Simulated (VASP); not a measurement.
OSZICAR of a VASP run on NbC (rock salt):

**OSZICAR**
```
       N       E                     dE             d eps       ncg     rms          rms(c)
DAV:   1     0.163125250812E+03    0.16313E+03   -0.91150E+03  2016   0.142E+03
DAV:   2    -0.151507209476E+02   -0.17828E+03   -0.16974E+03  2360   0.534E+02
DAV:   3    -0.258133822696E+02   -0.10663E+02   -0.10092E+02  3060   0.106E+02
DAV:   4    -0.263767774621E+02   -0.56340E+00   -0.56066E+00  2880   0.230E+01
DAV:   5    -0.264090247600E+02   -0.32247E-01   -0.32198E-01  3348   0.492E+00    0.131E+01
DAV:   6    -0.228104777079E+02    0.35985E+01   -0.19622E+01  3268   0.401E+01    0.399E+00
DAV:   7    -0.226447168684E+02    0.16576E+00   -0.87307E-01  3128   0.103E+01    0.241E+00
DAV:   8    -0.226293204458E+02    0.15396E-01   -0.12087E-01  3108   0.375E+00    0.712E-01
DAV:   9    -0.226270922075E+02    0.22282E-02   -0.17682E-02  3228   0.140E+00    0.354E-01
DAV:  10    -0.226270828942E+02    0.93133E-05   -0.94378E-04  2608   0.387E-01    0.869E-02
DAV:  11    -0.226270543130E+02    0.28581E-04   -0.24411E-04  3328   0.140E-01    0.231E-02
DAV:  12    -0.226270543910E+02   -0.78023E-07   -0.11250E-05  2644   0.337E-02    0.848E-03
DAV:  13    -0.226270540822E+02    0.30887E-06   -0.18104E-06  2088   0.251E-02
   1 F= -.22627054E+02 E0= -.22627234E+02  d E =-.226271E+02
       N       E                     dE             d eps       ncg     rms          rms(c)
DAV:   1    -0.236295744868E+02   -0.10025E+01   -0.38206E+01  2056   0.109E+02    0.967E+00
DAV:   2    -0.226808543355E+02    0.94872E+00   -0.27596E+00  2536   0.278E+01    0.305E+00
DAV:   3    -0.225103539347E+02    0.17050E+00   -0.90960E-01  3344   0.106E+01    0.140E+00
DAV:   4    -0.225298061736E+02   -0.19452E-01   -0.43856E-02  2696   0.181E+00    0.760E-01
DAV:   5    -0.225439691729E+02   -0.14163E-01   -0.48386E-02  3608   0.216E+00    0.709E-01
DAV:   6    -0.225489419504E+02   -0.49728E-02   -0.86199E-03  3676   0.860E-01    0.223E-01
DAV:   7    -0.225484210165E+02    0.52093E-03   -0.19791E-03  3396   0.469E-01    0.555E-02
DAV:   8    -0.225483930925E+02    0.27924E-04   -0.10744E-04  3032   0.131E-01    0.878E-03
DAV:   9    -0.225483958935E+02   -0.28010E-05   -0.18685E-05  3644   0.311E-02    0.670E-03
DAV:  10    -0.225483949251E+02    0.96839E-06   -0.41338E-06  2664   0.228E-02
   2 F= -.22548395E+02 E0= -.22548576E+02  d E =0.786592E-01
       N       E                     dE             d eps       ncg     rms          rms(c)
DAV:   1    -0.231189457834E+02   -0.57055E+00   -0.17791E+01  2116   0.748E+01    0.577E+00
DAV:   2    -0.227304645067E+02    0.38848E+00   -0.17668E+00  2784   0.212E+01    0.224E+00
DAV:   3    -0.226343883098E+02    0.96076E-01   -0.25542E-01  3304   0.546E+00    0.572E-01
DAV:   4    -0.226364354820E+02   -0.20472E-02   -0.72086E-02  3544   0.258E+00    0.602E-01
DAV:   5    -0.226401094409E+02   -0.36740E-02   -0.24685E-03  2496   0.519E-01    0.401E-01
DAV:   6    -0.226454627965E+02   -0.53534E-02   -0.15691E-02  3496   0.983E-01    0.642E-02
DAV:   7    -0.226454484485E+02    0.14348E-04   -0.97123E-04  2940   0.267E-01    0.601E-02
DAV:   8    -0.226454666982E+02   -0.18250E-04   -0.63228E-05  3112   0.102E-01    0.555E-03
DAV:   9    -0.226454665661E+02    0.13213E-06   -0.34557E-06  2052   0.186E-02
   3 F= -.22645467E+02 E0= -.22645660E+02  d E =-.184125E-01
       N       E                     dE             d eps       ncg     rms          rms(c)
DAV:   1    -0.226455167279E+02   -0.50030E-04   -0.15930E-03  2120   0.703E-01    0.547E-02
DAV:   2    -0.226454817194E+02    0.35008E-04   -0.13598E-04  2716   0.191E-01    0.186E-02
DAV:   3    -0.226454745549E+02    0.71645E-05   -0.27521E-05  3620   0.601E-02    0.698E-03
DAV:   4    -0.226454752161E+02   -0.66118E-06   -0.22763E-06  2112   0.144E-02
   4 F= -.22645475E+02 E0= -.22645669E+02  d E =-.184211E-01
```

Question: Which electronic solver shows in the log?

Answer: It is blocked Davidson (ALGO = Normal, or the opening steps of other solvers). The INCAR had ALGO = Normal.

Question: Can the final energy be trusted as converged?

Answer: The run converged. It stopped with EDIFF = 1E-6, NELM = 100, NSW = 60 and EDIFFG = -0.01 after 4 ionic steps (LDA (Ceperley-Alder, Perdew-Zunger), plane waves, VASP's LDA PAW potentials (set 64)). Energy and stress use the plane-wave basis of the starting cell.

The compound is NbC in the rock salt structure. This run relaxes it. Symmetry was kept, so distortions that lower it aren't found. The electron count is odd and the run is not spin-polarised, which forces a metal.
